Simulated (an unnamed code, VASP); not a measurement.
## Cross-check of Ni4P (P/Ni(100)) between VASP and the unnamed code

Wanted: the spread between two codes on one cell, functional and k mesh. The cell is taken from a series of runs on this material, whose earlier steps may have relaxed, scaled, displaced or heated it; both programs get it as it stands.

Method: plane waves, with VASP 6.6.1 beside it; single point at PBE, in the unnamed code.

### Step 1. Starting point

The cell holds 5 atoms: 4 Ni and 1 P. Its edges and angles: a = 2.489 Å, b = 2.489 Å, c = 24.837 Å, α = 90.0°, β = 90.0°, γ = 90.0°. Vacuum lies along c.

### Step 2. The unnamed code: relaxation, PBE

The unnamed code runs on its default PAW (the set named soft_2) files.

This run makes the geometry at which the two programs are then compared.

File input.yaml:

```yaml
crystal:
  lattice:
    - [2.4890158698, 0.0, 0.0]
    - [0.0, 2.4890158698, 0.0]
    - [0.0, 0.0, 24.8367041378]
  atoms:
    - { symbol: Ni, position: [0.5, 0.5, 0.3623669208], spin: 0.76 }
    - { symbol: Ni, position: [0.0, 0.0, 0.4332297853], spin: 0.69 }
    - { symbol: Ni, position: [0.5, 0.5, 0.504984413], spin: 0.7 }
    - { symbol: Ni, position: [0.0, 0.0, 0.5731686669], spin: 0.76 }
    - { symbol: P, position: [0.5, 0.5, 0.6376330792] }
magnetization:
  spin_polarized: true
kpoints:
  mp_grid: { grid: [12, 12, 1] }
hamiltonian:
  xc: pbe
scf:
  occupations: { method: fermi_dirac, width: 0.1 }
  convergence: { dr2_threshold: 1.0e-08 }
efield:
  axis: 3
  dipole_correction: true
  ramp_position: 0.97
  ramp_width: 0.06
relax:
  f_tol: 0.02
  max_steps: 60
  constraints: [{ sites: [0, 1] }]
output:
  write_potential: true
  write_density: true
  volumetric_format: npy
```

The run is started by

```sh
> dft run input.yaml --threads 4 --pin off --max-ram 16384MiB --backend cpu --events-out ev --progress --plain --runs-dir out
```

Numbers of over 12 decimals in the logs are rounded to 6 here.

The program printed:

```text
Engine: dft, aarch64-unknown-linux-gnu
Pseudopotentials: kind: paw
Pseudopotential: Ni, paw, valence charge 18, recommended cutoff 420 eV (normal), Ni.paw
Pseudopotential: P, paw, valence charge 5, recommended cutoff 420 eV (normal), P.paw
Functional definition: PBE
  parameter kappa = 0.804
  parameter beta = 0.066725
  exchange = pbe_x(kappa = kappa, mu = beta*pi^2/3)
  correlation = pbe_c(beta = beta)
Crystal: 5 atoms, lattice volume = 153.868 Å³
Basis set: ecut = 420 eV, 2971 PW (Γ), exchange–correlation on 36×36×360 points (8 copies of the dense FFT grid, shifted against one another)
Bands: 48, of which v1, the nominal top of the filled ones, is band 39 counted from 1 (38 counted from 0)
Symmetry: 8 space group operations
k-points: 28 of 144
Non-local potential: Ni, projectors of the file, l = 0: 3, l = 1: 2, l = 2: 3, l = 3: 1
Non-local potential: P, projectors of the file, l = 0: 2, l = 1: 2, l = 2: 2
PAW form: soft (Blöchl's): semilocal exchange-correlation on the pseudo side does not see the compensation charge
PAW one-centre angular grid: Ni, 590 points (default); XC on 64 Gauss nodes
PAW one-centre angular grid: P, 110 points (default); XC on 64 Gauss nodes
Initial density: superposition of atomic densities (neutral atoms: chi_scale 0, normalization atom)
Starting moments: Σ|m| = 2.91 μB on 4 of 5 sites
Initial wavefunctions: pseudopotential atomic-orbital guess
Functional: x = pbe(κ = 0.804, μ = 0.219515), c = pbe(β = 0.066725)
SCF iter   1: F=—  HF=-24109.062651 eV  |F-HF|=—  |Δ(HF+E_count)|=         —  Δρ=1.98e-2 (↑1.73e-2 ↓1.98e-2)  dr2=7.57e0  dr2_m=1.20e-1  M=2.795 μB ∫|m|=2.952 μB  β_m=1.00  ethr=3.10e-3  p=-0.000 e·Å  D=-2.02e-6 V/Å  ΔV_dip=0.00 eV  dr2_dipole=9.57e-1  V_vac-E_F(+/−)=6.90/6.90 eV  ⟨swp⟩=11.6  Hψ=14616  notcnv=0  defer=32
Mixer restart at iter 1: flushing history
efield: sawtooth ramp at fractional position 0.9700 (set: `efield.ramp_position`, or a place that a band, a saddle search or an elastic batch's reference lends), width 0.0600; the density the first Hamiltonian is built on has a dipole p = -0.000 e·Å; the dipole correction subtracts the counter field D = -2.02e-6 V/Å, which shifts the + side's vacuum level by +0.00 eV against the − side's; the planar-averaged density in the ramp window peaks in size at 1.8e-5 e/Å³
preconditioner: auto → LDOS  [metal: Δε(μ)=0.009 eV  Ē_g=7.158 eV  σ=0.100 eV  W_gap=0.02  n_scr=18 (ndim 8)  ℏωp=20.1 eV  f_vac=0.588  D(μ)=7.66/eV (n_scr^D=74)]
spin=Collinear: LDOS preconditioning applied to the charge; magnetization (m = ρ↑ − ρ↓) channel mixes plain (no charge-response kernel on spin).
SCF iter   2: F=—  HF=-24109.793941 eV  |F-HF|=—  |Δ(HF+E_count)|=   7.31e-1  Δρ=1.52e-2 (↑1.52e-2 ↓1.25e-2)  dr2=1.76e0  dr2_m=1.50e-2  M=2.688 μB ∫|m|=2.967 μB  β_m=0.32  ethr=3.10e-3  p=0.011 e·Å  D=1.29e-2 V/Å  ΔV_dip=-0.32 eV  dr2_dipole=2.48e-1  V_vac-E_F(+/−)=5.78/6.10 eV  ⟨swp⟩=3.1  Hψ=4697  notcnv=0  defer=84
density mixer auto → msr1: a metal under ldos (density of states about μ 3.05 of a free-electron gas's, 18 screened modes)
SCF iter   3: F=—  HF=-24111.719372 eV  |F-HF|=—  |Δ(HF+E_count)|=    1.93e0  Δρ=7.44e-3 (↑7.44e-3 ↓6.61e-3)  dr2=2.86e-1  dr2_m=3.01e-2  M=2.636 μB ∫|m|=2.925 μB  β_m=0.40  ethr=2.29e-3  p=0.012 e·Å  D=1.47e-2 V/Å  ΔV_dip=-0.36 eV  dr2_dipole=3.99e-2  V_vac-E_F(+/−)=5.30/5.66 eV  ⟨swp⟩=3.2  Hψ=4225  notcnv=0  defer=82
SCF iter   4: F=—  HF=-24113.187423 eV  |F-HF|=—  |Δ(HF+E_count)|=         —  Δρ=1.69e-2 (↑1.42e-2 ↓1.69e-2)  dr2=9.90e-2  dr2_m=3.23e-1  M=2.297 μB ∫|m|=2.611 μB  β_m=0.40  ethr=3.71e-4  p=0.013 e·Å  D=1.48e-2 V/Å  ΔV_dip=-0.37 eV  dr2_dipole=1.99e-2  V_vac-E_F(+/−)=4.94/5.31 eV  ⟨swp⟩=3.1  Hψ=4780  notcnv=0  defer=76
SCF iter   5: F=—  HF=-24113.514072 eV  |F-HF|=—  |Δ(HF+E_count)|=   3.27e-1  Δρ=1.32e-2 (↑9.66e-3 ↓1.32e-2)  dr2=4.84e-2  dr2_m=1.76e-1  M=2.181 μB ∫|m|=2.484 μB  β_m=0.54  ethr=1.29e-4  p=0.010 e·Å  D=1.12e-2 V/Å  ΔV_dip=-0.28 eV  dr2_dipole=8.24e-3  V_vac-E_F(+/−)=4.93/5.21 eV  ⟨swp⟩=2.1  Hψ=4391  notcnv=0  defer=76
SCF iter   6: F=—  HF=-24113.751170 eV  |F-HF|=—  |Δ(HF+E_count)|=   2.37e-1  Δρ=4.03e-3 (↑4.03e-3 ↓3.85e-3)  dr2=3.77e-2  dr2_m=1.31e-2  M=1.956 μB ∫|m|=2.226 μB  β_m=0.66  ethr=6.28e-5  p=0.002 e·Å  D=2.69e-3 V/Å  ΔV_dip=-0.07 eV  dr2_dipole=4.56e-4  V_vac-E_F(+/−)=4.96/5.03 eV  ⟨swp⟩=2.5  Hψ=4986  notcnv=0  defer=76
SCF iter   7: F=—  HF=-24113.756666 eV  |F-HF|=—  |Δ(HF+E_count)|=   5.50e-3  Δρ=3.54e-3 (↑3.54e-3 ↓2.97e-3)  dr2=4.24e-2  dr2_m=1.13e-3  M=1.909 μB ∫|m|=2.176 μB  β_m=0.55  ethr=4.90e-5  p=0.001 e·Å  D=1.59e-3 V/Å  ΔV_dip=-0.04 eV  dr2_dipole=2.06e-3  V_vac-E_F(+/−)=4.85/4.89 eV  ⟨swp⟩=3.0  Hψ=6522  notcnv=0  defer=83
[...]
SCF iter   9: F=—  HF=-24113.819185 eV  |F-HF|=—  |Δ(HF+E_count)|=   1.52e-8  Δρ=1.27e-6 (↑1.27e-6 ↓5.45e-7)  dr2=1.86e-9  dr2_m=6.70e-10  M=1.926 μB ∫|m|=2.198 μB  β_m=0.59  ethr=2.67e-11  p=-0.003 e·Å  D=-3.04e-3 V/Å  ΔV_dip=0.08 eV  dr2_dipole=2.06e-13  V_vac-E_F(+/−)=4.97/4.89 eV  ⟨swp⟩=3.5  Hψ=5639  notcnv=0  defer=84
SCF iter  10: F=-24113.819185 eV  HF=-24113.819185 eV  |F-HF|=1.80e-9  |Δ(HF+E_count)|=   7.27e-9  Δρ=9.74e-7 (↑3.84e-7 ↓9.74e-7)  dr2=4.82e-9  dr2_m=1.69e-10  M=1.926 μB ∫|m|=2.198 μB  ethr=2.41e-12  p=-0.003 e·Å  D=-3.04e-3 V/Å  ΔV_dip=0.08 eV  dr2_dipole=6.15e-10  V_vac-E_F(+/−)=4.97/4.89 eV  ⟨swp⟩=6.9  Hψ=17436  notcnv=0
SCF 5 converged in 10 iterations: F = -24113.819185 eV  dr2 = 4.82e-9
relax step   5: F+E_penalty+E_count = -24113.81918512 eV  Δ(F+E_penalty+E_count) = -1.138e-4 eV  max|allowed force component| = 6.401e-4 eV/Å  Δτ_max = 0.0065 Å  (10 SCF iters, accepted)
NSCF: frozen V_eff on 28 k-points
the band table was solved once a step of the walk had ended and its energy, with any forces and stress, was formed, with the checks that follow a solve (14512 applications of the Hamiltonian). They found nothing against the state; the energy, forces and stress were not computed again (output.eigenvalues in the input reference)
solved again in the potential of the output density, not every published eigenvalue holds within its bar: in spin ↑, 10 eigenvalues moved, the lowest at band 44; the one that moved furthest (k=0, band 44), published at 8.507 eV, moved by -0.0036 eV, against a bar of 0.0032 eV; in spin ↓, 10 eigenvalues moved, the lowest at band 44; the one that moved furthest (k=0, band 44), published at 8.509 eV, moved by -0.0041 eV [...]
WARN: The output density's exchange-correlation potential varies sharply where the density is thin. Do not read a vacuum level from v_tot or v_xc, or from such a field of the output density. On a cell that repeats whose density bears no net charge and no dipole along the vacuum's axis use v_es (v_loc + v_h of the components); under efield.dipole_correction with no amplitude use v_es + v_field, which holds any externa [...]
SCF converged after 10 iterations
Magnetization: 1.9263 μB (39.4632 up, 37.5368 down)
Absolute magnetization: 2.2007 μB (∫|ρ↑−ρ↓|, with the PAW one-centre terms)
Spin contamination: 0.0603 ħ² per cell (⟨S²⟩ above its minimum at these occupations)
Per-site moments (μB) at R_I (Å): [(0.764878, 1.026719), (0.665430, 1.023992), (0.559868, 1.023992), (0.048352, 0.969019), (0.000721317, 0.969019)]
Free energy (F): -24113.819185 eV
Harris-Foulkes:  -24113.819185 eV  (|F-HF|=1.80e-9)
Internal energy: -24113.608188 eV  (E = F + TS)
E sigma→0 (E₀):  -24113.713687 eV
Entropy (-TS):   -0.210997 eV (-42.199 meV/atom)
Fermi energy:    3.133027 eV
Dipole field:    D = -0.003081 V/Å  (p = -0.002619 e·Å, saw-weighted, corrected)
Work function:   Φ+ = 4.9660 eV   Φ− = 4.8895 eV
Levels:          The Fermi level and band energies are counted from a zero that moves with the ramp; work functions are not
--- Per-component energies (eV) ---
  E_band       = -2233.338742
  E_kinetic    = 1201.405352
  E_local      = -185492.748540  (includes V_loc(G=0)·N_el)
  E_nonlocal   = 2582.583238
  E_hartree    = 91045.615744
  E_xc         = -399.830268
  E_vxc        = -497.006006  (∫ρ·V_xc dr)
  E_paw        = -7093.772698  (= ΣΔE_a)
  E_vpaw       = -2118.682896  (= ΣTr[D̂ρ^β])
  E_aug_tail   = 0.002035  (compensation charges beyond the density's cutoff)
  E_efield     = 0.000004  (sawtooth field / dipole correction)
  E_vefield    = -0.114545  (∫n·V_field dr)
  E_ewald      = 74043.136945
  E_smearing   = -0.210997  (= −TS)
  E_closure    = -0.000000  (closes the sum)
  Σ components = -24113.819185   (vs F -24113.819185, Δ=0.00e0)
--- Forces (eV/Å), atoms counted from 1 ---
  atom   1  Ni     0.00000000     0.00000000     0.32393645
  atom   2  Ni    -0.00000000     0.00000000    -0.32395993
  atom   3  Ni     0.00000000     0.00000000     0.00025206
  atom   4  Ni     0.00000000    -0.00000000     0.00043352
  atom   5  P     -0.00000000    -0.00000000    -0.00064008
  max |Σ_I F_I| component: 2.20e-5 eV/Å
--- Band table (eV; the first three rows and the last of 56) ---
  k-point 0 ↑: bands = [... 35 lower, 2.0156, 2.1642, 2.4364, 2.5502, 2.5502, 2.6059, 4.2762, 7.4066, ... 5 higher]
  k-point 1 ↑: bands = [... 35 lower, 2.1775, 2.2070, 2.3405, 2.5507, 2.6055, 2.6806, 4.7121, 7.0613, ... 5 higher]
  k-point 2 ↑: bands = [... 35 lower, 1.9719, 2.1821, 2.2197, 2.4881, 2.6214, 3.2855, 4.8982, 5.6662, ... 5 higher]
  k-point 27 ↓: bands = [... 35 lower, 3.1572, 3.5085, 3.6292, 3.8204, 5.7058, 6.5080, 6.5969, 6.5969, ... 5 higher]
--- Relaxed structure (5 steps of the walk, 5 accepted, 0 SCFs on fresh bases) ---
  F+E_penalty+E_count = -24113.81918512 eV   max|allowed force component| = 6.401e-4 eV/Å
  atoms:
    - { symbol: Ni, position: [0.500000, 0.500000, 0.3623669208] }
    - { symbol: Ni, position: [0.0, 0.0, 0.433230] }
    - { symbol: Ni, position: [0.500000, 0.500000, 0.503716] }
    - { symbol: Ni, position: [1.0033861045318721e-17, 0, 0.578344] }
    - { symbol: P, position: [0.500000, 0.500000, 0.640990] }
```

It took 72 s on 4 threads of Arm Neoverse V2, shared host; peak memory 0.68 GiB.

(Continued in part 2 of 2.)

[Lines on the potential files, build, host, timing and source positions are cut from VASP's logs without a mark.]

[Logs are printed without paths, hosts, clocks, repeated set-up lines and the standing remarks that a program may print on its own settings, such as how far it seeks lower states.]

[Hosts, paths, dates, database ids (printed as entryN), source tags and the programs' standing remarks are cut or masked in the printed files.]
